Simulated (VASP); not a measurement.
Calculation: r2SCAN meta-GGA, VASP's PBE PAW potentials (set 64) (plane waves; VASP).

The input files of a VASP run:

KPOINTS:
```
Automatic mesh
0
G
 5 5 3
0 0 0
```

### INCAR
```
SYSTEM = ICl3
PREC = Accurate; ENCUT = 400; LREAL = F
LASPH = T
EDIFF = 1E-7; NELM = 100; ALGO = Normal
LMAXMIX = 4; LMIXTAU = T
ISMEAR = -5
METAGGA = R2SCAN
ISIF = 2
LWAVE = F; LCHARG = F; LORBIT = 11
NEDOS = 601
LEFG = T
```

File POSCAR:
```
ICl3
1
    5.5575297045    -0.0566176384    -0.0188340481
    0.8643495983     5.7614271143     0.0058972330
    1.6051839728     2.4005613210     7.9369190167
I Cl
2 6
Direct
  0.1813383022   0.0008559314   0.1847233718
  0.8186616978   0.9991440686   0.8152766282
  0.8707758307   0.7144375529   0.1366920800
  0.1292241693   0.2855624471   0.8633079200
  0.2114054737   0.7334381279   0.4576386212
  0.7885945263   0.2665618721   0.5423613788
  0.5455558347   0.7311483959   0.7955022683
  0.4544441653   0.2688516041   0.2044977317
```

File KPOINTS_OPT:
```
k-points along high-symmetry lines
8
Line-mode
Reciprocal
  0.000000   0.000000   0.000000 ! GAMMA
 -0.500000   0.000000   0.000000 ! X

  0.000000   0.000000  -0.500000 ! Y
  0.000000   0.000000   0.000000 ! GAMMA

  0.000000   0.000000   0.000000 ! GAMMA
  0.000000  -0.500000   0.000000 ! Z

 -0.500000  -0.500000  -0.500000 ! R
  0.000000   0.000000   0.000000 ! GAMMA

  0.000000   0.000000   0.000000 ! GAMMA
  0.000000  -0.500000  -0.500000 ! T

 -0.500000  -0.500000   0.000000 ! U
  0.000000   0.000000   0.000000 ! GAMMA

  0.000000   0.000000   0.000000 ! GAMMA
 -0.500000   0.000000  -0.500000 ! V
```

POTCAR, in this order: I Cl (PBE.64 set). Program: vasp_std.

What VASP printed:

OSZICAR:
```
       N       E                     dE             d eps       ncg     rms          rms(c)
DAV:   1     0.300425109202E+03    0.30043E+03   -0.20981E+04  2508   0.118E+03
DAV:   2    -0.692871967210E+02   -0.36971E+03   -0.36635E+03  3404   0.236E+02
DAV:   3    -0.103343302116E+03   -0.34056E+02   -0.33897E+02  3087   0.853E+01
DAV:   4    -0.103872287732E+03   -0.52899E+00   -0.52802E+00  2702   0.127E+01
DAV:   5    -0.103885499397E+03   -0.13212E-01   -0.13208E-01  2911   0.204E+00    0.199E+01
DAV:   6    -0.952389562278E+02    0.86465E+01   -0.54801E+00  2561   0.141E+01    0.158E+01
DAV:   7    -0.833494516398E+02    0.11890E+02   -0.62335E+00  2824   0.120E+01    0.601E+00
DAV:   8    -0.878151097669E+02   -0.44657E+01   -0.30481E+00  2532   0.102E+01    0.675E+00
DAV:   9    -0.875168269736E+02    0.29828E+00   -0.77404E-02  2884   0.172E+00    0.541E+00
DAV:  10    -0.876479718308E+02   -0.13114E+00   -0.19602E-01  2535   0.298E+00    0.464E+00
DAV:  11    -0.874900617013E+02    0.15791E+00   -0.14585E-01  2511   0.320E+00    0.159E+00
DAV:  12    -0.875359997754E+02   -0.45938E-01   -0.12982E-02  2540   0.848E-01    0.106E+00
DAV:  13    -0.875441392744E+02   -0.81395E-02   -0.32437E-03  2616   0.371E-01    0.859E-01
DAV:  14    -0.875577155957E+02   -0.13576E-01   -0.39915E-03  2544   0.480E-01    0.562E-01
DAV:  15    -0.875587955080E+02   -0.10799E-02   -0.28267E-03  2625   0.421E-01    0.346E-01
DAV:  16    -0.875595405680E+02   -0.74506E-03   -0.71428E-04  2555   0.232E-01    0.232E-01
DAV:  17    -0.875597873820E+02   -0.24681E-03   -0.91403E-05  2556   0.826E-02    0.151E-01
DAV:  18    -0.875595705954E+02    0.21679E-03   -0.31902E-04  2526   0.140E-01    0.105E-01
DAV:  19    -0.875598911727E+02   -0.32058E-03   -0.14650E-04  2520   0.102E-01    0.555E-02
DAV:  20    -0.875599053510E+02   -0.14178E-04   -0.86755E-06  2725   0.213E-02    0.360E-02
DAV:  21    -0.875599323428E+02   -0.26992E-04   -0.17455E-05  2530   0.327E-02    0.218E-02
DAV:  22    -0.875599328778E+02   -0.53496E-06   -0.70457E-07  2828   0.589E-03    0.137E-02
DAV:  23    -0.875599334442E+02   -0.56640E-06   -0.25411E-07  1833   0.423E-03    0.614E-03
DAV:  24    -0.875599337238E+02   -0.27961E-06   -0.10851E-07  1321   0.266E-03    0.295E-03
DAV:  25    -0.875599337297E+02   -0.59285E-08   -0.33501E-08  1325   0.143E-03
   1 F= -.87559934E+02 E0= -.87559934E+02  d E =0.000000E+00
       N       E                     dE             ncg
       N       E                     dE             ncg
```

### OUTCAR
```
------------------------ aborting loop because EDIFF is reached ----------------------------------------
  FORCE on cell =-STRESS in cart. coord.  units (eV):
  Direction    XX          YY          ZZ          XY          YZ          ZX
  --------------------------------------------------------------------------------------
  Total       -0.0503476     -0.0537130     -0.0408219     -0.0044842     -0.0072100      0.0056180
  in kB       -0.3168594     -0.3380399     -0.2569104     -0.0282212     -0.0453755      0.0353566
  external PRESSURE =      -0.3039366 kB  Pullay stress =       0.0000000 kB
  volume of cell :      254.58
      direct lattice vectors                 reciprocal lattice vectors
     5.557529705 -0.056617638 -0.018834048     0.179566421 -0.026910346 -0.028176828
     0.864349598  5.761427114  0.005897233     0.001587552  0.173383943 -0.052761922
     1.605183973  2.400561321  7.936919017     0.000424926 -0.000192684  0.125965814
 POSITION                                       TOTAL-FORCE (eV/Angst)
 -----------------------------------------------------------------------------------
      1.30505      0.43810      1.46272        -0.000049      0.006960      0.002698
      6.72202      7.66727      6.46126         0.000049     -0.006960     -0.002698
      5.67630      4.39502      1.07273         0.007331      0.010174     -0.014265
      2.35076      3.71035      6.85126        -0.007331     -0.010174      0.014265
      2.54343      5.31227      3.63258        -0.003564     -0.009051     -0.006114
      5.48363      2.79310      4.29140         0.003564      0.009051      0.006114
      4.94084      6.09122      6.30787         0.009659     -0.001517      0.009384
      3.08623      2.01415      1.61611        -0.009659      0.001517     -0.009384
 -----------------------------------------------------------------------------------
    total drift:                                0.000000      0.000000     -0.000000
  FREE ENERGIE OF THE ION-ELECTRON SYSTEM (eV)
  ---------------------------------------------------
  free  energy   TOTEN  =       -87.5599337297 eV

  energy  without entropy=      -87.5599337297  energy(sigma->0) =      -87.55993373

 total charge

# of ion       s       p       d       tot
------------------------------------------
    1        1.614   2.316   0.138   4.069
    2        1.614   2.316   0.138   4.069
    3        1.620   3.475   0.000   5.095
    4        1.620   3.475   0.000   5.095
    5        1.626   3.459   0.000   5.085
    6        1.626   3.459   0.000   5.085
    7        1.625   3.462   0.000   5.087
    8        1.625   3.462   0.000   5.087
--------------------------------------------------
tot         12.970  25.425   0.277  38.672

 Electric field gradients after diagonalization (V/A^2)
 (convention: |V_zz| > |V_xx| > |V_yy|)
----------------------------------------------------------------------
 ion       V_xx      V_yy      V_zz     asymmetry (V_yy - V_xx)/ V_zz
----------------------------------------------------------------------
   1     920.296   817.025 -1737.321       0.059
   2     920.296   817.025 -1737.321       0.059
   3      92.126    67.074  -159.200       0.157
   4      92.126    67.074  -159.200       0.157
   5    -192.304  -143.715   336.019       0.145
   6    -192.304  -143.715   336.019       0.145
   7    -184.537  -139.989   324.526       0.137
   8    -184.537  -139.989   324.526       0.137
```
(Selected blocks of OUTCAR.)

**OUTCAR**
```
 val. band max:        0.3858834306   @ k =  -0.4000  -0.0000   0.3333

 cond. band min:       2.4098075574   @ k =  -0.4000  -0.2000   0.3333


 Fermi energy:         0.4123759339

 k-point     1 :       0.0000    0.0000    0.0000
  band No.  band energies     occupation
      1     -16.2073      2.00000
      2     -15.8337      2.00000
      3     -14.5511      2.00000
      4     -14.5112      2.00000
      5     -14.3512      2.00000
      6     -14.1051      2.00000
      7     -11.8834      2.00000
      8     -11.5740      2.00000
      9      -5.0878      2.00000
     10      -4.8259      2.00000
     11      -4.7094      2.00000
     12      -4.5987      2.00000
     13      -3.1838      2.00000
     14      -2.4469      2.00000
     15      -2.4367      2.00000
     16      -2.3455      2.00000
     17      -2.1179      2.00000
     18      -1.9472      2.00000
     19      -1.7646      2.00000
     20      -1.4921      2.00000
     21      -1.3948      2.00000
     22      -1.2143      2.00000
     23      -1.1812      2.00000
     24      -1.1266      2.00000
     25      -1.0384      2.00000
     26      -0.9438      2.00000
     27      -0.2180      2.00000
     28      -0.0941      2.00000
     29       2.9279      0.00000
     30       3.3301      0.00000
     31       3.4418      0.00000
     32       3.6085      0.00000
     33       6.9351      0.00000

 k-point     2 :       0.2000   -0.0000   -0.0000
  band No.  band energies     occupation
      1     -16.1676      2.00000
      2     -15.8468      2.00000
      3     -14.5510      2.00000
      4     -14.5175      2.00000
      5     -14.3926      2.00000
      6     -14.0846      2.00000
      7     -11.9369      2.00000
      8     -11.5360      2.00000
      9      -5.1791      2.00000
     10      -4.8275      2.00000
     11      -4.7201      2.00000
     12      -4.6212      2.00000
     13      -3.2578      2.00000
     14      -2.6653      2.00000
     15      -2.3763      2.00000
...
```

Unless said otherwise, spin-orbit coupling is left out, though it shifts the bands of the heavy elements here.

The structure comes from a measured ICl3 entry of the Crystallography Open Database, whose conditions weren't checked. It was relaxed first.
